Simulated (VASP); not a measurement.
# Nb3B2 in VASP: notebook

Nb3B2 is run at these levels: PBE; tasks: single point, relaxation of cell and atoms.

All numbers are computed with VASP 6.6.1; they aren't measurements. Logs are shortened: lines on timing, memory, paths and dates and some standing lists are left out, and cuts for length are marked.

### 1 The cell of the first run

The typed cell holds 10 atoms: a = 5.448 Å, b = 5.448 Å, c = 5.576 Å, α = 90.27°, β = 89.73°, γ = 124.57°.

### 2 Single point, PBE

Input file INCAR:

```
ALGO = Normal
EDIFF = 1E-6
ENCUT = 500
GGA = PE
GGA_COMPAT = False
ISIF = 2
ISMEAR = 0
LASPH = True
LCHARG = True
LELF = True
LREAL = False
LVHAR = True
LWAVE = False
NBANDS = 56
NELM = 120
PREC = Accurate
SIGMA = 0.2
```

Input file KPOINTS:

```
k-points
0
Gamma
  4 4 4
```

Input file POSCAR:

```
Nb3B2
1.0
    1.7726574854     -1.7929523727     -4.8296118820
    1.8100801430     -1.7906644249      4.8169372711
   -3.9436907727     -3.9425160975     -0.0138988754
Nb B
6 4
Direct
    0.9999135488      0.0000930954      1.0002008537
    0.5000891211      0.4999567476      0.4998108430
    0.1727323814      0.8270581297      0.4173533522
    0.6745267625      0.3254028214      0.0861817374
    0.3256646344      0.6744946454      0.9138454011
    0.8272569998      0.1728100605      0.5825974528
    0.8939433904      0.5992452414      0.7506319360
    0.1058708314      0.4008366556      0.2493744682
    0.4008251377      0.1059939122      0.7505895301
    0.5991771926      0.8941086907      0.2494144256
```

Potentials or basis: VASP PAW PBE potentials, release 64 (Nb_sv, B).

Command:

```console
cat potpaw_PBE.64/Nb_sv/POTCAR potpaw_PBE.64/B/POTCAR > POTCAR
mpirun -np 1 vasp_std > vasp.out
```

OUTCAR:

```text
EDIFF = 1E-6
   ENCUT = 500
   GGA = PE
   ISIF = 2
   ISMEAR = 0
   LASPH = True
   LREAL = False
   NELM = 120
   PREC = Accurate

 ion  position               nearest neighbor table
   1  1.000  0.000  0.000-  10 2.36   8 2.36   7 2.36   9 2.36   3 2.87   6 2.87
   2  0.500  0.500  0.500-   7 2.36  10 2.36   9 2.36   8 2.36   4 2.85   5 2.85
   3  0.173  0.827  0.417-   7 2.27   9 2.27   8 2.33  10 2.33   1 2.87
   4  0.675  0.325  0.086-   9 2.27   7 2.27   8 2.33  10 2.33   2 2.85
   5  0.326  0.674  0.914-  10 2.27   8 2.27   9 2.33   7 2.33   2 2.85
   6  0.827  0.173  0.583-   8 2.27  10 2.27   9 2.33   7 2.33   1 2.87
   7  0.894  0.599  0.751-   4 2.27   3 2.27   6 2.33   5 2.33   2 2.36   1 2.36
   8  0.106  0.401  0.249-   5 2.27   6 2.27   3 2.33   4 2.33   2 2.36   1 2.36
   9  0.401  0.106  0.751-   4 2.27   3 2.27   6 2.33   5 2.33   2 2.36   1 2.36
  10  0.599  0.894  0.249-   5 2.27   6 2.27   3 2.33   4 2.33   2 2.36   1 2.36

  LATTYP: Found a triclinic cell.
 ALAT       =     5.4484634421
 B/A-ratio  =     0.9300592275
 C/A-ratio  =     1.0234826383
 COS(alpha) =     0.0000200387
 COS(beta)  =     0.0047929352
 COS(gamma) =     0.4650949930

  Lattice vectors:

 A1 = (   1.8100801430,  -1.7906644249,   4.8169372711)
 A2 = (   3.5827376284,  -3.5836167976,  -0.0126746109)
 A3 = (   3.9436907727,   3.9425160975,   0.0138988754)

Analysis of symmetry for initial positions (statically):
=====================================================================
 Subroutine PRICEL returns:
 Original cell was already a primitive cell.

 Routine SETGRP: Setting up the symmetry group for a
 triclinic supercell.

 Subroutine GETGRP returns: Found  1 space group operations
 (whereof  1 operations were pure point group operations)
 out of a pool of  2 trial point group operations.

The static configuration has the point symmetry C_1 .

Analysis of symmetry for dynamics (positions and initial velocities):
=====================================================================
 Subroutine PRICEL returns:
 Original cell was already a primitive cell.

 Routine SETGRP: Setting up the symmetry group for a
 triclinic supercell.

 Subroutine GETGRP returns: Found  1 space group operations
 (whereof  1 operations were pure point group operations)
 out of a pool of  2 trial point group operations.

The dynamic configuration has the point symmetry C_1 .

 Subroutine INISYM returns: Found  1 space group operations
 (whereof  1 operations are pure point group operations),
[... 121 lines left out ...]
   TEBEG  =    0.0;   TEEND  =   0.0 temperature during run
   PSTRESS=    0.0 pullay stress
   NELECT =      90.0000    total number of electrons
   NUPDOWN=      -1.0000    fix difference up-down
   EMIN   =  10.00;   EMAX   =-10.00  energy-range for DOS
   EFERMI =   0.00;   METHOD = LEGACY
   ISMEAR =     0;   SIGMA  =   0.20  broadening in eV -4-tet -1-fermi 0-gaus
   EFERMI_NEDOS =   21; number of points for ismear=-14 and -15
   IALGO  =     38    algorithm
   IMIX   =      4    mixing-type and parameters
     AMIX     =   0.40;   BMIX     =  1.00
     AMIX_MAG =   1.60;   BMIX_MAG =  1.00
  volume/ion in A,a.u.               =      13.63        91.98
  Fermi-wavevector in a.u.,A,eV,Ry     =   1.425595  2.693985 27.651425  2.032322
  Thomas-Fermi vector in A             =   2.545963
   LORBIT       =      0    0 simple, 1 ext, 2 COOP (PROOUT), +10 PAW based schemes
   GGA     = PE    functional components
   LHFCALC =     F    Hartree Fock is set to
   AEXX    =    0.0000 exact exchange contribution
   IVDW    =     0    specifies the selected vdW correction
   LEPSILON=     F    determine dielectric tensor
   LRPA    =     F    only Hartree local field effects (RPA)
 non-spin polarized calculation
 Gauss-broadening in eV      SIGMA  =   0.20
  energy-cutoff  :      500.00
  volume of cell :      136.29
 maximum number of plane-waves:      3480
   NGX = 19   NGY = 19   NGZ = 21

 number of electron      90.0000003 magnetization

 Free energy of the ion-electron system (eV)
  ---------------------------------------------------
  ext. energy  EPLUGINS =         0.00000000
  ---------------------------------------------------
  free energy    TOTEN  =       -91.26767522 eV

  energy without entropy =      -91.16306476  energy(sigma->0) =      -91.21536999

 E-fermi :  10.4587     XC(G=0): -12.4027

 val. band max:       10.4487692765   @ k =  -0.2500   0.2500  -0.0000
 cond. band min:      10.4740273784   @ k =   0.5000   0.0000   0.0000
 fundamental gap:      0.0252581018
 Fermi energy:        10.4586521201

 k-point     1 :       0.0000    0.0000    0.0000
  band No.  band energies     occupation
      1     -44.3415      2.00000
      2     -44.2323      2.00000
      3     -44.2048      2.00000
      4     -44.1920      2.00000
      5     -44.1885      2.00000
      6     -44.1663      2.00000
[... 1405 lines left out ...]
     55      13.3160      0.00000
     56      13.6425      0.00000

 [... further k-points ...]

------------------------ aborting loop because EDIFF is reached ----------------------------------------

  FORCE on cell =-STRESS in cart. coord.  units (eV):
  Direction    XX          YY          ZZ          XY          YZ          ZX
  --------------------------------------------------------------------------------------
  -------------------------------------------------------------------------------------
  Total       -0.2870677     -0.2844301     -0.2669315      0.0637691      0.0340812      0.0374044
  in kB       -3.3745577     -3.3435519     -3.1378504      0.7496230      0.4006335      0.4396992
  external PRESSURE =      -3.2853200 kB  Pullay stress =       0.0000000 kB

 VOLUME and BASIS-vectors are now :
 -----------------------------------------------------------------------------
  energy-cutoff  :      500.00
  volume of cell :      136.29
      direct lattice vectors                 reciprocal lattice vectors
     1.772657485 -1.792952373 -4.829611882     0.139519580 -0.139193903 -0.104172249
     1.810080143 -1.790664425  4.816937271     0.139520766 -0.139926000  0.103155946
    -3.943690773 -3.942516097 -0.013898875    -0.126819224 -0.126789958  0.000522052

 POSITION                                       TOTAL-FORCE (eV/Angst)
 -----------------------------------------------------------------------------------
      1.77188     -1.79376     -4.82875         0.006197      0.004262     -0.021708
     -0.17965     -3.76240     -0.01392        -0.002306      0.002652      0.012156
      0.15732     -3.43611      3.14386         0.001285     -0.010514     -0.003191
      1.44484     -2.13185     -1.69146        -0.004209     -0.007899      0.006233
     -1.80574     -5.39454      1.66346         0.009314      0.019145      0.014183
     -0.51834     -4.08958     -3.17101        -0.003405     -0.001371      0.006420
     -0.29092     -5.63522     -1.44131        -0.021299      0.013853     -0.012209
     -0.07024     -1.89075      1.41602         0.024405     -0.024335     -0.000011
     -2.05771     -3.86767     -1.43570         0.014258     -0.018251     -0.005105
      1.69693     -3.65867      1.40961        -0.024239      0.022457      0.003232
 -----------------------------------------------------------------------------------
    total drift:                                0.000135      0.000122     -0.000145

  FREE ENERGIE OF THE ION-ELECTRON SYSTEM (eV)
  ---------------------------------------------------
  free  energy   TOTEN  =       -91.2676752209 eV

  energy  without entropy=      -91.1630647612  energy(sigma->0) =      -91.21536999
```

OSZICAR:

```text
N       E                     dE             d eps       ncg     rms          rms(c)
DAV:   1     0.108957745033E+04    0.10896E+04   -0.47661E+04  4032   0.162E+03
DAV:   2    -0.635248111666E+01   -0.10959E+04   -0.10709E+04  4776   0.666E+02
DAV:   3    -0.969289212041E+02   -0.90576E+02   -0.88516E+02  6832   0.141E+02
DAV:   4    -0.102949264062E+03   -0.60203E+01   -0.59468E+01  6920   0.330E+01
DAV:   5    -0.103322764125E+03   -0.37350E+00   -0.37126E+00  6528   0.811E+00    0.238E+01
DAV:   6    -0.910325090620E+02    0.12290E+02   -0.72529E+01  5552   0.324E+01    0.604E+00
DAV:   7    -0.912660785065E+02   -0.23357E+00   -0.73152E+00  6328   0.113E+01    0.399E+00
DAV:   8    -0.912610076212E+02    0.50709E-02   -0.71895E-01  6224   0.501E+00    0.277E+00
DAV:   9    -0.912658935897E+02   -0.48860E-02   -0.22759E-01  6392   0.334E+00    0.124E+00
DAV:  10    -0.912678078918E+02   -0.19143E-02   -0.79852E-02  6152   0.214E+00    0.397E-01
DAV:  11    -0.912672751496E+02    0.53274E-03   -0.14576E-02  6208   0.889E-01    0.294E-01
DAV:  12    -0.912675798742E+02   -0.30472E-03   -0.33374E-03  6288   0.380E-01    0.879E-02
DAV:  13    -0.912676820262E+02   -0.10215E-03   -0.73118E-04  5976   0.144E-01    0.272E-02
DAV:  14    -0.912676784037E+02    0.36226E-05   -0.69874E-05  6936   0.552E-02    0.134E-02
DAV:  15    -0.912676752034E+02    0.32003E-05   -0.14451E-05  6344   0.260E-02    0.502E-03
DAV:  16    -0.912676752209E+02   -0.17526E-07   -0.14216E-06  2928   0.103E-02
   1 F= -.91267675E+02 E0= -.91215370E+02  d E =-.104610E+00
```

stdout:

```text
POSCAR found type information on POSCAR NbB
 POSCAR found :  2 types and      10 ions
 scaLAPACK will be used
 LDA part: xc-table for (Slater+PW92), standard interpolation
 POSCAR, INCAR and KPOINTS ok, starting setup
 FFT: planning ... GRIDC
 FFT: planning ... GRID_SOFT
 FFT: planning ... GRID
 WAVECAR not read
 entering main loop
```

Run time: 6.4 min. Hardware: 1 thread of Oxide Virtual Turin-like, shared host; peak memory 0.32 GiB.

Results:

| Item | Value |
| --- | --- |
| Free energy | -91.2677 eV |
| Pressure | -0.3 GPa |
| Largest force | 0.034 eV/Å |
| Band gap on the k mesh | zero (bands 45 and 46 overlap by 0.51 eV) |

Forces in eV/Å, atoms in the order of the input:
```
Nb   0.006  0.004 -0.022
Nb  -0.002  0.003  0.012
Nb   0.001 -0.011 -0.003
Nb  -0.004 -0.008  0.006
Nb   0.009  0.019  0.014
Nb  -0.003 -0.001  0.006
B   -0.021  0.014 -0.012
B    0.024 -0.024  0.000
B    0.014 -0.018 -0.005
B   -0.024  0.022  0.003
```

Stress tensor (GPa, compression positive):
```
-0.34  0.07  0.04
 0.07 -0.33  0.04
 0.04  0.04 -0.31
```

Levels at points of the mesh, in eV from the Fermi level:
| k point | band 41 | band 42 | band 43 | band 44 | band 45 | band 46 | band 47 | band 48 | band 49 | band 50 |
| --- | --- | --- | --- | --- | --- | --- | --- | --- | --- | --- |
| (0.00, 0.00, 0.00) | -1.63 | -0.90 | -0.42 | -0.40 | -0.38 | 0.45 | 0.62 | 0.76 | 1.00 | 1.36 |
| (0.50, 0.00, 0.00) | -1.73 | -1.72 | -0.99 | -0.99 | -0.03 | 0.02 | 1.12 | 1.17 | 1.45 | 1.55 |
| (0.00, 0.50, 0.00) | -1.73 | -1.72 | -0.99 | -0.99 | -0.03 | 0.02 | 1.12 | 1.17 | 1.45 | 1.55 |
| (0.50, 0.50, 0.00) | -1.99 | -1.61 | -0.83 | -0.28 | -0.07 | 0.15 | 0.85 | 0.86 | 1.51 | 1.62 |
| (0.00, 0.00, 0.50) | -0.97 | -0.96 | -0.96 | -0.94 | 0.20 | 0.33 | 0.83 | 0.89 | 1.19 | 1.21 |
| (0.50, 0.00, 0.50) | -1.73 | -1.73 | -0.64 | -0.61 | -0.11 | -0.05 | 0.65 | 0.67 | 1.09 | 1.14 |
| (0.00, 0.50, 0.50) | -1.73 | -1.72 | -0.64 | -0.61 | -0.11 | -0.05 | 0.65 | 0.67 | 1.09 | 1.14 |
| (0.50, 0.50, 0.50) | -1.69 | -1.68 | -1.58 | -1.57 | 0.17 | 0.27 | 1.51 | 1.56 | 1.67 | 1.68 |

### 3 Relaxation of cell and atoms, PBE

Input file INCAR:

```
PREC = Accurate ; ENCUT = 500
EDIFF = 1E-7 ; ISMEAR = 0
SIGMA = 0.1 ; LREAL = F
LASPH = T ; NELM = 120
ALGO = Normal ; ISIF = 3
LWAVE = F ; LCHARG = F
GGA = PE ; IBRION = 2
NSW = 90 ; EDIFFG = -0.04
GGA_COMPAT = F ; NELMIN = 4
```

Input file KPOINTS:

```
Automatic mesh
0
Gamma
  4 4 4
```

Input file POSCAR:

```
Nb3B2
1.0
    2.5336968500     -4.8233110063      0.0000000000
    2.5336968500      4.8233110063      0.0000000000
    0.0000000000      0.0000000000      5.5764077387
Nb B
6 4
Direct
    0.5000000000      0.5000000000      0.0000000000
    0.0000000000      0.0000000000      0.5000000000
    0.6728711502      0.3271288498      0.4173301714
    0.1728711502      0.8271288498      0.0826698286
    0.8271288498      0.1728711502      0.9173301714
    0.3271288498      0.6728711502      0.5826698286
    0.3973830989      0.1026169011      0.7500000000
    0.6026169011      0.8973830989      0.2500000000
    0.8973830989      0.6026169011      0.7500000000
    0.1026169011      0.3973830989      0.2500000000
```

Potentials or basis: VASP PAW PBE potentials, release 64 (Nb_sv, B).

Command:

```console
cat potpaw_PBE.64/Nb_sv/POTCAR potpaw_PBE.64/B/POTCAR > POTCAR
mpirun -np 1 vasp_std > vasp.out
```

Run time: 22 min. Hardware: 1 thread of Oxide Virtual Turin-like, shared host; peak memory 0.28 GiB.

Results (log left out):

- Free energy: -91.2219 eV
- Relaxed volume: 13.61 Å³/atom
- Relaxed cell: a = 5.443 Å, b = 5.443 Å, c = 5.583 Å, α = 90.00°, β = 90.00°, γ = 124.62°
- Space group after relaxing (to 0.1 Å): Cmce (No. 64)
- Energy gained by relaxing: 0.7 meV/atom
- Ionic steps: 5
- Pressure after relaxing: -0.1 GPa
- Largest force after relaxing: 0.010 eV/Å
- Band gap on the k mesh: zero (bands 45 and 46 overlap by 0.52 eV)

Forces in eV/Å, atoms in the order of the input:
```
Nb   0.000  0.000  0.000
Nb   0.000  0.000  0.000
Nb   0.000  0.003 -0.009
Nb   0.000  0.003  0.009
Nb   0.000 -0.003 -0.009
Nb   0.000 -0.003  0.009
B    0.000  0.010  0.000
B    0.000 -0.010  0.000
B    0.000  0.010  0.000
B    0.000 -0.010  0.000
```

Stress tensor (GPa, compression positive):
```
-0.26  0.00  0.00
 0.00  0.22  0.00
 0.00  0.00 -0.39
```

The path:
```csv
step,energy change (eV),largest force (eV/Å),pressure (GPa),volume (Å³)
1,0.0000,0.2336,-0.41,136.30
2,-0.0051,0.0553,0.69,135.60
3,-0.0056,0.0660,0.43,135.76
4,-0.0063,0.0223,-0.45,136.30
5,-0.0066,0.0096,-0.14,136.11
```

Final structure:
```
CELL_PARAMETERS angstrom
2.52927 -4.81910 0.00000
2.52927 4.81910 0.00000
0.00000 0.00000 5.58347
ATOMIC_POSITIONS crystal
Nb 0.50000 0.50000 0.00000
Nb 0.00000 0.00000 0.50000
Nb 0.67343 0.32657 0.41545
Nb 0.17343 0.82657 0.08455
Nb 0.82657 0.17343 0.91545
Nb 0.32657 0.67343 0.58455
B 0.39763 0.10237 0.75000
B 0.60237 0.89763 0.25000
B 0.89763 0.60237 0.75000
B 0.10237 0.39763 0.25000
```

Levels at points of the mesh, in eV from the Fermi level:
```csv
k point,band 43,band 44,band 45,band 46,band 47,band 48
"(0.00, 0.00, 0.00)",-0.41,-0.38,-0.36,0.47,0.72,0.72
"(0.50, 0.00, 0.00)",-0.96,-0.96,0.02,0.02,1.17,1.17
"(0.50, 0.50, 0.00)",-0.79,-0.25,-0.06,0.18,0.88,0.90
"(0.00, 0.00, 0.50)",-0.93,-0.93,0.28,0.28,0.90,0.90
"(0.50, 0.00, 0.50)",-0.59,-0.59,-0.05,-0.05,0.69,0.69
"(0.50, 0.50, 0.50)",-1.55,-1.55,0.25,0.25,1.57,1.57
```

The gap in the log of VASP goes by the Fermi energy; the results here count the filled bands.